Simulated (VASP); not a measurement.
Method: PBE GGA, VASP's PBE PAW potentials (set 64) (plane waves; VASP).

A VASP calculation is set up with these files.

KPOINTS:
```
Automatic mesh
0
Gamma
8 8 8
0 0 0
```

File POSCAR:
```
Li2Se
1.0
  0.0000000000   3.0014893290   3.0014893290
  3.0014893290   0.0000000000   3.0014893290
  3.0014893290   3.0014893290   0.0000000000
Li Se
2 1
direct
  0.2500000000   0.2500000000   0.2500000000
  0.7500000000   0.7500000000   0.7500000000
  0.0000000000   1.0000000000   0.0000000000
```

### INCAR
```
PREC = Accurate
ALGO = Normal
LMAXMIX = 4
EDIFFG = -0.01   # ionic stop
LWAVE = .False.
NSW = 40
IBRION = 2
ISMEAR = 0   # Gaussian
EDIFF = 1E-7   # SCF stop (eV)
ISIF = 3   # ions, shape and volume
LCHARG = .False.
SIGMA = 0.05   # width (eV)
NELM = 100
SYSTEM = Li2Se
LREAL = .False.   # projection in real space or not
GGA = PE   # PBE
ENCUT = 600   # plane-wave cut-off (eV)
PSTRESS = 50   # kbar
LASPH = .True.
```

POTCAR, in this order: Li_sv Se (PBE.64 set). Program: vasp_std.

Output of the run:

File OUTCAR:
```
 ion  position               nearest neighbor table
   1  0.250  0.250  0.250-   3 2.60   3 2.60   3 2.60   3 2.60
   2  0.750  0.750  0.750-   3 2.60   3 2.60   3 2.60   3 2.60
   3  0.000  0.000  0.000-   2 2.60   2 2.60   2 2.60   1 2.60   2 2.60   1 2.60   1 2.60   1 2.60
  LATTYP: Found a face centered cubic cell.
 ALAT       =     6.0029786580
 Subroutine PRICEL returns:
 Original cell was already a primitive cell.
 Subroutine GETGRP returns: Found 48 space group operations
The static configuration has the point symmetry O_h .
The dynamic configuration has the point symmetry O_h .
 Subroutine INISYM returns: Found 48 space group operations
 Subroutine IBZKPT returns following result:
 Found     29 irreducible k-points:

 Following reciprocal coordinates:
            Coordinates               Weight
  0.000000  0.000000  0.000000      1.000000
  0.125000  0.000000  0.000000      8.000000
  0.250000  0.000000  0.000000      8.000000
  0.375000  0.000000  0.000000      8.000000
  0.500000  0.000000  0.000000      4.000000
  0.125000  0.125000  0.000000      6.000000
  0.250000  0.125000  0.000000     24.000000
  0.375000  0.125000  0.000000     24.000000
...
```

**OSZICAR**
```
       N       E                     dE             d eps       ncg     rms          rms(c)
DAV:   1     0.419961372541E+02    0.41996E+02   -0.62993E+03   580   0.129E+03
DAV:   2    -0.425955779475E+01   -0.46256E+02   -0.44318E+02   684   0.206E+02
DAV:   3    -0.111489420633E+02   -0.68894E+01   -0.68703E+01  1068   0.550E+01
DAV:   4    -0.113093233338E+02   -0.16038E+00   -0.16030E+00   796   0.125E+01
DAV:   5    -0.113145998878E+02   -0.52766E-02   -0.52762E-02   934   0.165E+00    0.275E+00
DAV:   6    -0.111380993145E+02    0.17650E+00   -0.31835E-01   628   0.249E+00    0.172E+00
DAV:   7    -0.111241126084E+02    0.13987E-01   -0.15603E-01   788   0.192E+00    0.728E-01
DAV:   8    -0.111319276047E+02   -0.78150E-02   -0.21253E-02   746   0.102E+00    0.199E-01
DAV:   9    -0.111320532463E+02   -0.12564E-03   -0.14335E-03   830   0.217E-01    0.944E-02
DAV:  10    -0.111323720489E+02   -0.31880E-03   -0.60429E-04   632   0.150E-01    0.359E-02
DAV:  11    -0.111323763194E+02   -0.42705E-05   -0.33060E-05   796   0.407E-02    0.635E-03
DAV:  12    -0.111323808372E+02   -0.45178E-05   -0.81546E-06   640   0.191E-02    0.127E-03
DAV:  13    -0.111323807411E+02    0.96096E-07   -0.10695E-07   838   0.298E-03
   1 F= -.94446629E+01 E0= -.94446629E+01  d E =-.944466E+01
       N       E                     dE             d eps       ncg     rms          rms(c)
DAV:   1    -0.113085296679E+02   -0.17615E+00   -0.44181E+00   604   0.163E+01    0.304E+00
DAV:   2    -0.111350726116E+02    0.17346E+00   -0.52714E-01   706   0.619E+00    0.158E+00
DAV:   3    -0.110938200725E+02    0.41253E-01   -0.14317E-01   610   0.211E+00    0.735E-01
DAV:   4    -0.110920761573E+02    0.17439E-02   -0.82435E-03   868   0.651E-01    0.237E-01
DAV:   5    -0.110919199437E+02    0.15621E-03   -0.20572E-03   960   0.300E-01    0.116E-01
DAV:   6    -0.110918036706E+02    0.11627E-03   -0.21774E-04   850   0.125E-01    0.229E-02
DAV:   7    -0.110918046348E+02   -0.96418E-06   -0.21050E-05   718   0.365E-02    0.580E-03
DAV:   8    -0.110918047174E+02   -0.82656E-07   -0.39544E-07   730   0.615E-03
   2 F= -.95379263E+01 E0= -.95379263E+01  d E =-.932633E-01
       N       E                     dE             d eps       ncg     rms          rms(c)
DAV:   1    -0.110838474077E+02    0.79572E-02   -0.69714E-01   600   0.642E+00    0.118E+00
DAV:   2    -0.110575223795E+02    0.26325E-01   -0.92791E-02   710   0.247E+00    0.643E-01
DAV:   3    -0.110506618804E+02    0.68605E-02   -0.22816E-02   604   0.866E-01    0.285E-01
DAV:   4    -0.110503808089E+02    0.28107E-03   -0.11600E-03   902   0.246E-01    0.105E-01
DAV:   5    -0.110503586205E+02    0.22188E-04   -0.25582E-04  1050   0.112E-01    0.466E-02
DAV:   6    -0.110503375627E+02    0.21058E-04   -0.27261E-05   948   0.505E-02    0.937E-03
DAV:   7    -0.110503373012E+02    0.26149E-06   -0.38211E-06   680   0.152E-02    0.190E-03
DAV:   8    -0.110503373222E+02   -0.20914E-07   -0.45475E-08   438   0.245E-03
   3 F= -.95476731E+01 E0= -.95476731E+01  d E =-.103010E+00
       N       E                     dE             d eps       ncg     rms          rms(c)
DAV:   1    -0.110469811802E+02    0.33561E-02   -0.33900E-03   612   0.443E-01    0.811E-02
DAV:   2    -0.110468522939E+02    0.12889E-03   -0.47958E-04   708   0.170E-01    0.453E-02
DAV:   3    -0.110468184040E+02    0.33890E-04   -0.11267E-04   616   0.626E-02    0.197E-02
DAV:   4    -0.110468176231E+02    0.78088E-06   -0.51842E-06   892   0.167E-02    0.748E-03
DAV:   5    -0.110468177796E+02   -0.15646E-06   -0.11623E-06  1074   0.782E-03    0.318E-03
DAV:   6    -0.110468174741E+02    0.30550E-06   -0.80000E-08   336   0.338E-03    0.764E-04
DAV:   7    -0.110468174202E+02    0.53893E-07   -0.35873E-08   316   0.167E-03
   4 F= -.95477092E+01 E0= -.95477092E+01  d E =-.103046E+00
```

OUTCAR:
```
------------------------ aborting loop because EDIFF is reached ----------------------------------------
  FORCE on cell =-STRESS in cart. coord.  units (eV):
  Direction    XX          YY          ZZ          XY          YZ          ZX
  --------------------------------------------------------------------------------------
  Total        1.5023833      1.5023833      1.5023833      0.0000000      0.0000000      0.0000000
  in kB       50.1092340     50.1092340     50.1092340      0.0000000      0.0000000      0.0000000
  external PRESSURE =       0.1092340 kB  Pullay stress =      50.0000000 kB
  volume of cell :       48.04
      direct lattice vectors                 reciprocal lattice vectors
     0.000000000  2.885234995  2.885234995    -0.173296110  0.173296110  0.173296110
     2.885234995  0.000000000  2.885234995     0.173296110 -0.173296110  0.173296110
     2.885234995  2.885234995 -0.000000000     0.173296110  0.173296110 -0.173296110
 POSITION                                       TOTAL-FORCE (eV/Angst)
 -----------------------------------------------------------------------------------
      1.44262      1.44262      1.44262        -0.000000     -0.000000     -0.000000
      4.32785      4.32785      4.32785         0.000000      0.000000      0.000000
      2.88523      0.00000      2.88523         0.000000      0.000000      0.000000
 -----------------------------------------------------------------------------------
    total drift:                                0.000000      0.000000      0.000000
  FREE ENERGIE OF THE ION-ELECTRON SYSTEM (eV)
  ---------------------------------------------------
  free  energy   TOTEN  =       -11.0468174202 eV

  energy  without entropy=      -11.0468174202  energy(sigma->0) =      -11.04681742
  enthalpy is  TOTEN    =        -9.5477091819 eV   P V=        1.4991082383

 reached required accuracy - stopping structural energy minimisation
```
(Selected blocks of OUTCAR.)

CONTCAR:
```
Li2Se
   1.00000000000000
     0.0000000000000000    2.8852349947806029    2.8852349947806029
     2.8852349947806029    0.0000000000000000    2.8852349947806029
     2.8852349947806029    2.8852349947806029   -0.0000000000000000
  Li              Se
     2     1
Direct
     0.2500000000000000    0.2500000000000000    0.2500000000000000
     0.7500000000000000    0.7500000000000000    0.7500000000000000
     0.0000000000000000    1.0000000000000000    0.0000000000000000
```

OUTCAR:
```
 val. band max:        1.7240025650   @ k =   0.0000   0.0000   0.0000

 cond. band min:       4.5806023590   @ k =   0.5000   0.5000   0.0000


 Fermi energy:         1.9907450949

 k-point     1 :       0.0000    0.0000    0.0000
  band No.  band energies     occupation
      1     -42.8234      2.00000
      2     -42.7848      2.00000
      3     -10.0081      2.00000
      4       1.7240      2.00000
      5       1.7240      2.00000
      6       1.7240      2.00000
      7       5.6449      0.00000
      8       7.3865      0.00000
      9       7.3865      0.00000
     10       7.3865      0.00000

 k-point     2 :       0.1250    0.0000    0.0000
  band No.  band energies     occupation
      1     -42.8218      2.00000
      2     -42.7862      2.00000
      3      -9.9481      2.00000
      4       0.9810      2.00000
      5       1.6119      2.00000
      6       1.6119      2.00000
      7       6.1286      0.00000
      8       7.6464      0.00000
      9       7.6464      0.00000
     10       7.8747      0.00000

 k-point     3 :       0.2500    0.0000    0.0000
  band No.  band energies     occupation
      1     -42.8173      2.00000
      2     -42.7900      2.00000
      3      -9.7934      2.00000
      4      -0.2835      2.00000
      5       1.3753      2.00000
      6       1.3753      2.00000
      7       6.7263      0.00000
      8       7.9834      0.00000
      9       7.9834      0.00000
     10       9.0216      0.00000

 k-point     4 :       0.3750    0.0000    0.0000
  band No.  band energies     occupation
      1     -42.8108      2.00000
      2     -42.7960      2.00000
      3      -9.6227      2.00000
      4      -1.2493      2.00000
      5       1.1740      2.00000
      6       1.1740      2.00000
      7       7.1617      0.00000
      8       7.8531      0.00000
      9       7.8531      0.00000
     10       9.8936      0.00000

 k-point     5 :       0.5000    0.0000    0.0000
...
```

Energy and stress use the plane-wave basis of the starting cell.

The compound is Li2Se in the antifluorite structure. This run relaxes it under an external pressure of 5 GPa. Symmetry was kept, so distortions that lower it aren't found.
